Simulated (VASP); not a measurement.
Computed with PBE GGA, VASP's PBE PAW potentials (set 64) (plane waves; VASP).

The input files of a VASP run:

**INCAR**
```
ALGO = Normal   # blocked Davidson
LCHARG = F
LDIPOL = T
NELMIN = 4
LORBIT = 11   # lm-projected
SYSTEM = Pt(110) slab
EDIFF = 1E-6
LASPH = T   # aspherical one-centre terms
SIGMA = 0.1   # width (eV)
GGA = PE
LREAL = F   # projection in real space or not
NELM = 100   # most electronic steps
ISMEAR = 1
LWAVE = F
PREC = Normal
LMAXMIX = 6   # l cut-off of mixed one-centre charges
ENCUT = 400
LVHAR = T
IDIPOL = 3
DIPOL = 0.5 0.5 0.5
```

### POSCAR
```
Pt(110) slab
1
    2.8048974085     0.0000000000     0.0000000000
    0.0000000000     3.9667233584     0.0000000000
    0.0000000000     0.0000000000    26.3983759716
Pt
8
Direct
  0.0000000000   0.0000000000   0.3193481324
  0.5000000000   0.5000000000   0.3639333033
  0.0000000000   0.0000000000   0.4212769836
  0.5000000000   0.5000000000   0.4735313818
  0.0000000000   0.0000000000   0.5264686182
  0.5000000000   0.5000000000   0.5787230164
  0.0000000000   0.0000000000   0.6360666967
  0.5000000000   0.5000000000   0.6806518676
```

KPOINTS:
```
K-points
0
G
  10 7 1
0 0 0
```

POTCAR, in this order: Pt (PBE.64 set). Program: vasp_std. Read from the step before: WAVECAR.

Unless said otherwise, spin-orbit coupling is left out, though it shifts the bands of the heavy elements here.

Question: Predict the energy per atom (σ→0), band gap (on the k-mesh).

Answer: 
| Quantity | Result |
|---|---|
| energy per atom (σ→0) | -5.768 eV/atom |
| band gap (on the k-mesh) | none (metal, semimetal or under 0.01 eV) |

OSZICAR:
```
...
DAV:   2    -0.462674790552E+02   -0.11837E+00   -0.50045E-01  2928   0.365E+00    0.413E+00
DAV:   3    -0.461464491946E+02    0.12103E+00   -0.32562E-01  3176   0.301E+00    0.184E-01
DAV:   4    -0.461465718838E+02   -0.12269E-03   -0.36002E-03  2520   0.272E-01    0.322E-02
DAV:   5    -0.461465839142E+02   -0.12030E-04   -0.13785E-04  2960   0.649E-02    0.188E-02
DAV:   6    -0.461465839532E+02   -0.39024E-07   -0.10499E-05  2600   0.224E-02    0.935E-03
DAV:   7    -0.461465854928E+02   -0.15396E-05   -0.23503E-06  1592   0.874E-03    0.135E-02
DAV:   8    -0.461465861424E+02   -0.64962E-06   -0.26265E-06  1496   0.102E-02
   1 F= -.46146586E+02 E0= -.46143843E+02  d E =-.822935E-02
```

The cell is a thin slab with vacuum, built from Pt (fcc): (110) face.
